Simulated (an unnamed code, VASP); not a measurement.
## Cross-check of NaMn between VASP and the unnamed code

One calculation is typed for both programs; each brings its own data sets. How far apart do they land? The cell is taken from a series of runs on this material, whose earlier steps may have relaxed, scaled, displaced or heated it; both programs get it as it stands.

Main program and level: unnamed code; plane waves, with VASP 6.6.1 beside it; PBE.

### 1. The starting structure

The structure is cubic, space group Pm-3m (No. 221). The conventional cell has a = 3.456 Å, b = 3.456 Å, c = 3.456 Å, α = 90.00°, β = 90.00°, γ = 90.00°. Mn has 8 Na at 2.99 Å nearest. Na has 8 Mn at 2.99 Å nearest. Farther neighbours are not listed.

Coordinates:

```cif
data_structure
_symmetry_space_group_name_H-M 'Pm-3m'
_symmetry_Int_Tables_number 221
_cell_length_a 3.4560
_cell_length_b 3.4560
_cell_length_c 3.4560
_cell_angle_alpha 90.000
_cell_angle_beta 90.000
_cell_angle_gamma 90.000
_cell_volume 41.28
loop_
_atom_site_label
_atom_site_type_symbol
_atom_site_symmetry_multiplicity
_atom_site_Wyckoff_symbol
_atom_site_fract_x
_atom_site_fract_y
_atom_site_fract_z
_atom_site_occupancy
Mn1 Mn 1 b 0.50000 0.50000 0.50000 1
Na1 Na 1 a 0.00000 0.00000 0.00000 1
```

### 2. The unnamed code: relaxation of cell and atoms, PBE

The unnamed code runs on its PAW soft_1 files.

The relaxed volume is the usual yardstick between codes: in a stiff, nearly cubic crystal its relative difference is about their pressure difference at one cell divided by the bulk modulus.

input.yaml

```yaml
crystal:
  lattice:
    - [3.456, 0.0, 0.0]
    - [0.0, 3.456, 0.0]
    - [0.0, 0.0, 3.456]
  atoms:
    - { symbol: Mn, position: [0.5, 0.5, 0.5], spin: 4.0 }
    - { symbol: Na, position: [0.0, 0.0, 0.0] }
magnetization:
  spin_polarized: true
kpoints:
  mp_grid: { grid: [8, 8, 8] }
scf:
  occupations: { method: fermi_dirac, width: 0.05 }
hamiltonian:
  xc: pbe
  pseudopotentials: { kind: paw, paw: { folder: soft_1 } }
relax:
  f_tol: 0.015
  max_steps: 70
  cell: {}
output:
  forces: true
  stress: true
```

The run is started by

```sh
> dft run input.yaml --threads 4 --pin off --max-ram 8192MiB --backend cpu --events-out ev --progress --plain --runs-dir out
```

Numbers of over 12 decimals in the logs are rounded to 6 here.

Log:

```text
Engine: dft, aarch64-unknown-linux-gnu
Pseudopotentials: kind: paw
Pseudopotential: Mn, paw, valence charge 15, recommended cutoff 420 eV (normal), soft_1/Mn.paw
Pseudopotential: Na, paw, valence charge 9, recommended cutoff 420 eV (normal), soft_1/Na.paw
Functional definition: PBE
  parameter kappa = 0.804
  parameter beta = 0.066725
  exchange = pbe_x(kappa = kappa, mu = beta*pi^2/3)
  correlation = pbe_c(beta = beta)
Crystal: 2 atoms, lattice volume = 41.278 Å³
Basis set: ecut = 420 eV, 799 PW (Γ), exchange–correlation on 48×48×48 points (8 copies of the dense FFT grid, shifted against one another)
Bands: 18, of which v1, the nominal top of the filled ones, is band 12 counted from 1 (11 counted from 0)
Symmetry: 48 space group operations
Space group: Pm-3m (ITA 221), of the structure as read, at distance tolerance 3.5e-5 Å
Magnetic group: BNS 221.92 (UNI 1594), of the structure as read, at distance tolerance 3.5e-5 Å
k-points: 35 of 512
Non-local potential: Mn, projectors of the file, l = 0: 3, l = 1: 2, l = 2: 3, l = 3: 1
Non-local potential: Na, projectors of the file, l = 0: 3, l = 1: 2, l = 2: 1
PAW form: soft (Blöchl's): semilocal exchange-correlation on the pseudo side does not see the compensation charge
PAW one-centre angular grid: Mn, 590 points (default); XC on 64 Gauss nodes
PAW one-centre angular grid: Na, 110 points (default); XC on 64 Gauss nodes
Initial density: superposition of atomic densities (chi_scale 0.1, normalization cell)
Starting moments: Σ|m| = 4 μB on 1 of 2 sites
Initial wavefunctions: pseudopotential atomic-orbital guess
Functional: x = pbe(κ = 0.804, μ = 0.219515), c = pbe(β = 0.066725)
iter 1 solved again at ethr=1.06e-3 eV; its pass at ethr=3.10e-3 eV (dr2=2.55e-1 eV) is discarded
SCF iter   1: F=—  HF=-5382.813856 eV  |F-HF|=—  |Δ(HF+E_count)|=         —  Δρ=3.08e-2 (↑3.08e-2 ↓7.53e-3)  dr2=2.53e-1  dr2_m=1.17e-1  M=4.176 μB ∫|m|=4.252 μB  β_m=0.30  ethr=1.06e-3  ⟨swp⟩=1.0  Hψ=7245  notcnv=0
Mixer restart at iter 1: flushing history
preconditioner: auto → none  [metal: Δε(μ)=0.022 eV  Ē_g=6.083 eV  σ=0.050 eV  W_gap=0.11  n_scr=6 (ndim 8)  ℏωp=16.3 eV  f_vac=0.000  D(μ)=2.46/eV (n_scr^D=26)  sad-step TF]
SCF iter   2: F=—  HF=-5383.096976 eV  |F-HF|=—  |Δ(HF+E_count)|=         —  Δρ=2.30e-2 (↑2.30e-2 ↓9.15e-3)  dr2=1.03e-1  dr2_m=9.17e-2  M=4.231 μB ∫|m|=4.326 μB  β_m=0.30  ethr=1.05e-3  ⟨swp⟩=2.0  Hψ=1808  notcnv=0
Mixer restart at iter 2: flushing history
SCF iter   3: F=—  HF=-5383.187701 eV  |F-HF|=—  |Δ(HF+E_count)|=   9.07e-2  Δρ=1.13e-2 (↑1.13e-2 ↓8.25e-3)  dr2=1.33e-2  dr2_m=3.41e-2  M=4.223 μB ∫|m|=4.328 μB  β_m=0.45  ethr=4.28e-4  ⟨swp⟩=2.3  Hψ=2100  notcnv=0  defer=2
SCF iter   4: F=—  HF=-5383.245507 eV  |F-HF|=—  |Δ(HF+E_count)|=   5.78e-2  Δρ=7.92e-3 (↑7.92e-3 ↓2.37e-3)  dr2=3.50e-2  dr2_m=3.86e-3  M=4.175 μB ∫|m|=4.311 μB  β_m=0.40  ethr=5.56e-5  ⟨swp⟩=2.1  Hψ=2119  notcnv=0  defer=4
SCF iter   5: F=—  HF=-5383.266891 eV  |F-HF|=—  |Δ(HF+E_count)|=   2.14e-2  Δρ=1.54e-3 (↑5.91e-4 ↓1.54e-3)  dr2=9.85e-4  dr2_m=2.44e-4  M=4.165 μB ∫|m|=4.311 μB  β_m=0.70  ethr=5.56e-5  ⟨swp⟩=2.1  Hψ=2234  notcnv=0  defer=4
SCF iter   6: F=—  HF=-5383.271055 eV  |F-HF|=—  |Δ(HF+E_count)|=   4.16e-3  Δρ=8.23e-4 (↑3.43e-4 ↓8.23e-4)  dr2=3.94e-4  dr2_m=4.30e-5  M=4.147 μB ∫|m|=4.306 μB  β_m=0.76  ethr=4.11e-6  ⟨swp⟩=2.0  Hψ=2052  notcnv=0  defer=7
SCF iter   7: F=—  HF=-5383.271398 eV  |F-HF|=—  |Δ(HF+E_count)|=   3.44e-4  Δρ=9.41e-5 (↑5.33e-5 ↓9.41e-5)  dr2=1.34e-6  dr2_m=1.42e-6  M=4.141 μB ∫|m|=4.304 μB  β_m=0.88  ethr=1.64e-6  ⟨swp⟩=3.0  Hψ=2184  notcnv=0  defer=8
SCF iter   8: F=—  HF=-5383.271396 eV  |F-HF|=—  |Δ(HF+E_count)|=   2.63e-6  Δρ=3.54e-5 (↑1.75e-5 ↓3.54e-5)  dr2=4.26e-7  dr2_m=1.10e-7  M=4.140 μB ∫|m|=4.303 μB  β_m=0.94  ethr=5.57e-9  ⟨swp⟩=2.0  Hψ=2131  notcnv=0  defer=8
SCF iter   9: F=—  HF=-5383.271396 eV  |F-HF|=—  |Δ(HF+E_count)|=   4.91e-7  Δρ=6.93e-6 (↑2.44e-6 ↓6.93e-6)  dr2=1.28e-8  dr2_m=4.99e-9  M=4.140 μB ∫|m|=4.303 μB  β_m=0.97  ethr=1.77e-9  ⟨swp⟩=2.0  Hψ=2046  notcnv=0  defer=8
SCF iter  10: F=-5383.271396 eV  HF=-5383.271396 eV  |F-HF|=2.45e-10  |Δ(HF+E_count)|=   3.54e-8  Δρ=9.62e-7 (↑9.62e-7 ↓8.51e-7)  dr2=1.01e-9  dr2_m=9.28e-11  M=4.140 μB ∫|m|=4.303 μB  ethr=5.33e-11  ⟨swp⟩=1.9  Hψ=3790  notcnv=0
SCF 1 converged in 10 iterations: F = -5383.271396 eV  dr2 = 1.01e-9
  greatest PAW one-centre occupation: 1.000 electrons in one spin orbital (limit 2), on the Mn atom at site 0 (counted from 0), in its partial waves of l = 0
relax step   1: F+E_penalty+E_count = -5383.27139633 eV  Δ(F+E_penalty+E_count) = +0.000e0 eV  max|allowed force component| = 5.744e-29 eV/Å  Δτ_max = 0.0000 Å  P = +3.284 GPa  Ω = 41.278 Å³  (10 SCF iters, dr2 threshold 1.00e-7 eV, accepted)
[...]
relax step   3: F+E_penalty+E_count = -5383.31905226 eV  Δ(F+E_penalty+E_count) = -7.399e-3 eV  max|allowed force component| = 9.425e-30 eV/Å  Δτ_max = 0.0000 Å  P = +0.201 GPa  Ω = 46.211 Å³  energy of the carried Pulay correction = -1.306e-3 eV  (8 SCF iters, dr2 threshold 2.00e-7 eV, accepted)
[...]
relax step   4: F+E_penalty+E_count = -5383.31922766 eV  Δ(F+E_penalty+E_count) = -1.754e-4 eV  max|allowed force component| = 1.057e-29 eV/Å  Δτ_max = 0.0000 Å  P = +0.007 GPa  Ω = 46.653 Å³  energy of the carried Pulay correction = -1.416e-3 eV  (7 SCF iters, dr2 threshold 1.01e-7 eV, accepted)
[...]
relax step   5: F+E_penalty+E_count = -5383.32083784 eV  Δ(F+E_penalty+E_count) = -1.610e-3 eV  max|allowed force component| = 1.057e-29 eV/Å  Δτ_max = 0.0000 Å  P = +0.033 GPa  Ω = 46.653 Å³  stress off target by 3.33e-2 GPa  SCF on the basis re-selected at this cell (its energy is not comparable with the rows above)  (10 SCF iters)
basis re-selected at this cell: Δ(F+E_penalty+E_count) = -1.610e-3 eV, ΔP = +0.026 GPa vs the last step (what re-selecting the basis moved, of the pressure what is left beyond the Pulay correction that the steps carried, after the strain that the cell walked since its last selection, with what the two solves' SCF thresholds leave and, on support functions, any second-order correction that the steps lacked; it is no measure of the basis error at this ecutwfc). The dense FFT grid was sized anew with the basis: this SCF ran on 25×25×25 points, the steps before it on 24×24×24, so part of this shift can come from that change (see relax.cell in the input reference). [rest of the remark cut]
SCF converged after 10 iterations
Magnetization: 4.2599 μB (14.1300 up, 9.8700 down)
Absolute magnetization: 4.4505 μB (∫|ρ↑−ρ↓|, with the PAW one-centre terms)
Spin contamination: 0.1567 ħ² per cell (⟨S²⟩ above its minimum at these occupations)
Per-site moments (μB) at R_I (Å): [(4.241743, 1.286018), (-0.049181, 1.286018)]
Free energy (F): -5383.320838 eV
Harris-Foulkes:  -5383.320838 eV  (|F-HF|=3.64e-12)
Internal energy: -5383.300138 eV  (E = F + TS)
E sigma→0 (E₀):  -5383.310488 eV
Entropy (-TS):   -0.020700 eV (-10.350 meV/atom)
Fermi energy:    6.034256 eV
--- Per-component energies (eV) ---
  E_band       = -569.607621
  E_kinetic    = 424.459180
  E_local      = -4130.858334  (includes V_loc(G=0)·N_el)
  E_nonlocal   = 746.091964
  E_hartree    = 1513.670615
  E_xc         = -141.835461
  E_vxc        = -181.252060  (∫ρ·V_xc dr)
  E_paw        = -1625.360348  (= ΣΔE_a)
  E_vpaw       = -455.389663  (= ΣTr[D̂ρ^β])
  E_aug_tail   = 0.000141  (compensation charges beyond the density's cutoff)
  E_ewald      = -2169.467896
  E_smearing   = -0.020700  (= −TS)
  E_closure    = 0.000000  (closes the sum)
  Σ components = -5383.320838   (vs F -5383.320838, Δ=0.00e0)
--- Forces (eV/Å), atoms counted from 1 ---
  atom   1  Mn     0.00000000     0.00000000     0.00000000
  atom   2  Na    -0.00000000    -0.00000000    -0.00000000
  max |Σ_I F_I| component: 2.09e-29 eV/Å
--- Stress (GPa, compression-positive) ---
        0.033328      -0.000000      -0.000000
       -0.000000       0.033328       0.000000
       -0.000000       0.000000       0.033328
  P = ⅓ Tr σ = 0.0333 GPa (0.333 kbar)
--- Relaxed structure (4 steps of the walk, 4 accepted, 1 SCFs on fresh bases) ---
  F+E_penalty+E_count = -5383.32083784 eV   max|allowed force component| = 1.057e-29 eV/Å   (the final SCF, on the basis selected at the relaxed cell)
  cell:  # Å, volume = 46.6528 Å³
    - [3.599917, 0, 0]
    - [0, 3.599917, 0.0]
    - [0, 0.0, 3.599917]
  atoms:
    - { symbol: Mn, position: [0.5, 0.5, 0.5] }
    - { symbol: Na, position: [0, 0, 0] }
```

Wall time 5.3 s (4 threads of Arm Neoverse V1, shared host); peak memory 0.34 GiB.

### 3. VASP: relaxation of cell and atoms, PBE

The same cell, functional, mesh and smearing now go to VASP, with its own data sets.

Lines of VASP's logs that name or quote its potential files are left out.

INCAR

```
SYSTEM = NaMn
ALGO = Normal
EDIFF = 1E-6
EDIFFG = -0.015
ENCUT = 600
GGA = PE
IBRION = 2
ISIF = 3
ISMEAR = -1
ISPIN = 2
LASPH = .TRUE.
LCHARG = .FALSE.
LMAXMIX = 4
LORBIT = 11
LREAL = .FALSE.
LWAVE = .FALSE.
MAGMOM = 4 0
NELM = 150
NSW = 90
PREC = Accurate
SIGMA = 0.05
```

POSCAR

```
NaMn
1.0
    3.4560000000      0.0000000000      0.0000000000
    0.0000000000      3.4560000000      0.0000000000
    0.0000000000      0.0000000000      3.4560000000
Mn Na
1 1
Direct
    0.5000000000      0.5000000000      0.5000000000
    0.0000000000      0.0000000000      0.0000000000
```

KPOINTS

```
k-points
0
G
  8 8 8
  0 0 0
```

PAW data sets: Mn_pv and Na_pv (PBE family, release 64).

The run is started by

```sh
> mpirun -np 1 vasp_std > vasp.out
```

Log:

```text
[banner, memory and clock lines left out]
POSCAR found type information on POSCAR MnNa
 POSCAR found :  2 types and       2 ions
 LDA part: xc-table for (Slater+PW92), standard interpolation
 POSCAR, INCAR and KPOINTS ok, starting setup
 FFT: planning ... GRIDC
 FFT: planning ... GRID_SOFT
 FFT: planning ... GRID
 WAVECAR not read
 entering main loop
N       E                     dE             d eps       ncg     rms          rms(c)
DAV:   1     0.182965680743E+03    0.18297E+03   -0.12783E+04  2240   0.164E+03
DAV:   2    -0.280701878054E+01   -0.18577E+03   -0.18108E+03  2256   0.424E+02
DAV:   3    -0.891139380991E+01   -0.61044E+01   -0.60919E+01  2888   0.878E+01
DAV:   4    -0.899155389764E+01   -0.80160E-01   -0.80158E-01  2448   0.100E+01
DAV:   5    -0.899369357264E+01   -0.21397E-02   -0.21397E-02  2840   0.162E+00    0.735E+00
DAV:   6    -0.880880370954E+01    0.18489E+00   -0.10659E+01  2248   0.295E+01    0.940E+00
DAV:   7    -0.835060730303E+01    0.45820E+00   -0.21785E+00  2272   0.154E+01    0.273E+00
DAV:   8    -0.836489273429E+01   -0.14285E-01   -0.30212E-02  2272   0.132E+00    0.102E+00
DAV:   9    -0.835816935035E+01    0.67234E-02   -0.37989E-02  2384   0.118E+00    0.600E-01
DAV:  10    -0.836009223525E+01   -0.19229E-02   -0.12736E-03  2296   0.334E-01    0.436E-01
DAV:  11    -0.836192100710E+01   -0.18288E-02   -0.38798E-03  2304   0.515E-01    0.672E-02
DAV:  12    -0.836204439095E+01   -0.12338E-03   -0.22029E-04  2248   0.155E-01    0.286E-02
DAV:  13    -0.836205084834E+01   -0.64574E-05   -0.15594E-05  2632   0.362E-02    0.229E-02
DAV:  14    -0.836204699076E+01    0.38576E-05   -0.40162E-06  2328   0.217E-02    0.681E-03
DAV:  15    -0.836204735815E+01   -0.36739E-06   -0.15286E-06  2112   0.125E-02
   1 F= -.83620474E+01 E0= -.83526504E+01  d E =-.836205E+01  mag=     4.1344
[...]
2 F= -.83994647E+01 E0= -.83896237E+01  d E =-.374173E-01  mag=     4.1821
[...]
3 F= -.84115046E+01 E0= -.84011598E+01  d E =-.494572E-01  mag=     4.2399
       N       E                     dE             d eps       ncg     rms          rms(c)
DAV:   1    -0.846113601214E+01   -0.49632E-01   -0.55810E-01  2272   0.113E+01    0.213E+00
DAV:   2    -0.844249089422E+01    0.18645E-01   -0.49692E-01  2280   0.705E+00    0.245E+00
DAV:   3    -0.841292685378E+01    0.29564E-01   -0.99145E-02  2288   0.321E+00    0.407E-01
DAV:   4    -0.841219762097E+01    0.72923E-03   -0.25895E-03  2344   0.448E-01    0.184E-01
DAV:   5    -0.841175928790E+01    0.43833E-03   -0.73564E-04  2616   0.272E-01    0.462E-02
DAV:   6    -0.841174115810E+01    0.18130E-04   -0.12798E-04  2352   0.138E-01    0.206E-02
DAV:   7    -0.841174116857E+01   -0.10476E-07   -0.99244E-06  2312   0.353E-02
   4 F= -.84117412E+01 E0= -.84013106E+01  d E =-.496938E-01  mag=     4.2537
[... lines that VASP prints between these steps are left out, but for these:]
 ZBRENT: extrapolating
 reached required accuracy - stopping structural energy minimisation
```

(Continued in part 2 of 2.)

[Lines on the potential files, build, host, timing and source positions are cut from VASP's logs without a mark.]

[Logs are printed without paths, hosts, clocks, repeated set-up lines and the standing remarks that a program may print on its own settings, such as how far it seeks lower states.]

[Hosts, paths, dates, database ids (printed as entryN), source tags and the programs' standing remarks are cut or masked in the printed files.]

[VASP runs that did not converge can be left out without a line of their own.]
